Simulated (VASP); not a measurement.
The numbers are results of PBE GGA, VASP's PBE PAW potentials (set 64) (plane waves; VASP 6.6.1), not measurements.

The input files of a VASP run:

### POSCAR
```
HfO2(110) slab
1
    3.5867219486     0.0000000000     0.0000000000
    0.0000000000     5.0723914574     0.0000000000
    0.0000000000     0.0000000000    29.3244236223
Hf O
8 16
Direct
  0.0000000000   0.0000000000   0.2939354531
  0.5000000000   0.5000000000   0.3396615079
  0.0000000000   0.0000000000   0.4119544552
  0.5000000000   0.5000000000   0.4664636782
  0.0000000000   0.0000000000   0.5335363218
  0.5000000000   0.5000000000   0.5880455448
  0.0000000000   0.0000000000   0.6603384921
  0.5000000000   0.5000000000   0.7060645469
  0.5000000000   0.2398699101   0.2845075309
  0.0000000000   0.2532609590   0.3469507621
  0.0000000000   0.7467390410   0.3469507621
  0.5000000000   0.7601300899   0.2845075309
  0.5000000000   0.2484953032   0.4080217691
  0.0000000000   0.2506940458   0.4695778916
  0.0000000000   0.7493059542   0.4695778916
  0.5000000000   0.7515046968   0.4080217691
  0.5000000000   0.2493059542   0.5304221084
  0.0000000000   0.2515046968   0.5919782309
  0.0000000000   0.7484953032   0.5919782309
  0.5000000000   0.7506940458   0.5304221084
  0.5000000000   0.2467390410   0.6530492379
  0.0000000000   0.2601300899   0.7154924691
  0.0000000000   0.7398699101   0.7154924691
  0.5000000000   0.7532609590   0.6530492379
```

### KPOINTS
```
K-points
0
Gamma
 6 4 1
```

INCAR:
```
LASPH = .TRUE.   # aspherical one-centre terms
LWAVE = .FALSE.
ISMEAR = 0
ENCUT = 450
LCHARG = .FALSE.
DIPOL = 0.5 0.5 0.5
GGA = PE   # PBE
NELM = 100
LDIPOL = .TRUE.
LORBIT = 11   # lm-projected
IDIPOL = 3
EDIFF = 1E-6
LVHAR = .TRUE.
PREC = Normal
SIGMA = 0.05   # width (eV)
LREAL = Auto   # projection in real space or not
LMAXMIX = 6   # l cut-off of mixed one-centre charges
NELMIN = 4
ALGO = Normal   # blocked Davidson
SYSTEM = HfO2(110) slab
```

POTCAR, in this order: Hf_pv O (PBE.64 set). Program: vasp_std. Read from the step before: WAVECAR.

What VASP printed:

OSZICAR:
```
       N       E                     dE             d eps       ncg     rms          rms(c)
DAV:   1    -0.239094035673E+03   -0.23909E+03   -0.49381E-05  3394   0.319E-02    0.241E-02
DAV:   2    -0.239094031125E+03    0.45487E-05   -0.31120E-05  3080   0.223E-02    0.103E-02
DAV:   3    -0.239094031286E+03   -0.16084E-06   -0.24729E-06  2057   0.506E-03    0.462E-03
DAV:   4    -0.239094031239E+03    0.46966E-07   -0.81026E-07  1547   0.371E-03
   1 F= -.23909403E+03 E0= -.23909403E+03  d E =-.255556E-13
```

**OUTCAR**
```
------------------------ aborting loop because EDIFF is reached ----------------------------------------
  FORCE on cell =-STRESS in cart. coord.  units (eV):
  Direction    XX          YY          ZZ          XY          YZ          ZX
  --------------------------------------------------------------------------------------
  Total      -15.2810130      4.4965903     -1.4473348      0.0000000      0.0000000      0.0000000
  in kB      -45.8904978     13.5037362     -4.3464995      0.0000000      0.0000000      0.0000000
  external PRESSURE =     -12.2444204 kB  Pullay stress =       0.0000000 kB
  volume of cell :      533.51
      direct lattice vectors                 reciprocal lattice vectors
     3.586721949  0.000000000  0.000000000     0.278806112  0.000000000  0.000000000
     0.000000000  5.072391457  0.000000000     0.000000000  0.197145668  0.000000000
     0.000000000  0.000000000 29.324423622     0.000000000  0.000000000  0.034101267
 POSITION                                       TOTAL-FORCE (eV/Angst)
 -----------------------------------------------------------------------------------
      0.00000      0.00000      8.61949        -0.000000      0.000000     -0.017706
      1.79336      2.53620      9.96038        -0.000000      0.000000     -0.014498
      0.00000      0.00000     12.08033        -0.000000      0.000000     -0.022612
      1.79336      2.53620     13.67878        -0.000000      0.000000     -0.016328
      0.00000      0.00000     15.64565        -0.000000      0.000000      0.016328
      1.79336      2.53620     17.24410        -0.000000      0.000000      0.022612
      0.00000      0.00000     19.36405        -0.000000      0.000000      0.014498
      1.79336      2.53620     20.70494        -0.000000      0.000000      0.017706
      1.79336      1.21671      8.34302         0.000000     -0.004773     -0.006972
      0.00000      1.28464     10.17413        -0.000000     -0.014291     -0.020691
      0.00000      3.78775     10.17413        -0.000000      0.014291     -0.020691
      1.79336      3.85568      8.34302        -0.000000      0.004773     -0.006972
      1.79336      1.26047     11.96500        -0.000000      0.003195      0.004475
      0.00000      1.27162     13.77010        -0.000000     -0.002072      0.001777
      0.00000      3.80077     13.77010         0.000000      0.002072      0.001777
      1.79336      3.81193     11.96500         0.000000     -0.003195      0.004475
      1.79336      1.26458     15.55432         0.000000      0.002072     -0.001777
      0.00000      1.27573     17.35942         0.000000     -0.003195     -0.004475
      0.00000      3.79666     17.35942        -0.000000      0.003195     -0.004475
      1.79336      3.80781     15.55432        -0.000000     -0.002072     -0.001777
      1.79336      1.25156     19.15029        -0.000000      0.014291      0.020691
      0.00000      1.31948     20.98140        -0.000000      0.004773      0.006972
      0.00000      3.75291     20.98140        -0.000000     -0.004773      0.006972
      1.79336      3.82083     19.15029        -0.000000     -0.014291      0.020691
 -----------------------------------------------------------------------------------
    total drift:                                0.000000      0.000000      0.000000
  FREE ENERGIE OF THE ION-ELECTRON SYSTEM (eV)
  ---------------------------------------------------
  free  energy   TOTEN  =      -239.0940312386 eV

  energy  without entropy=     -239.0940312386  energy(sigma->0) =     -239.09403124

 total charge

# of ion       s       p       d       tot
------------------------------------------
    1        0.316   6.542   1.511   8.369
    2        0.295   6.558   1.404   8.257
    3        0.295   6.571   1.386   8.252
    4        0.294   6.570   1.374   8.238
    5        0.294   6.570   1.374   8.238
    6        0.295   6.571   1.386   8.252
    7        0.295   6.558   1.404   8.257
    8        0.316   6.542   1.511   8.369
    9        1.571   3.494   0.000   5.065
   10        1.575   3.565   0.000   5.140
   11        1.575   3.565   0.000   5.140
   12        1.571   3.494   0.000   5.065
   13        1.571   3.541   0.000   5.112
   14        1.572   3.558   0.000   5.130
   15        1.572   3.558   0.000   5.130
   16        1.571   3.541   0.000   5.112
   17        1.572   3.558   0.000   5.130
   18        1.571   3.541   0.000   5.112
   19        1.571   3.541   0.000   5.112
   20        1.572   3.558   0.000   5.130
   21        1.575   3.565   0.000   5.140
   22        1.571   3.494   0.000   5.065
   23        1.571   3.494   0.000   5.065
   24        1.575   3.565   0.000   5.140
--------------------------------------------------
tot         27.555 109.116  11.348 148.020
```
(Selected blocks of OUTCAR.)

At this cut-off the stress carries a Pulay error, which pulls relaxed volumes low.

The cell is a thin slab with vacuum, built from HfO2 (fluorite, the high-temperature cubic form, which is unstable at 0 K; the monoclinic form is the stable one): (110) face.
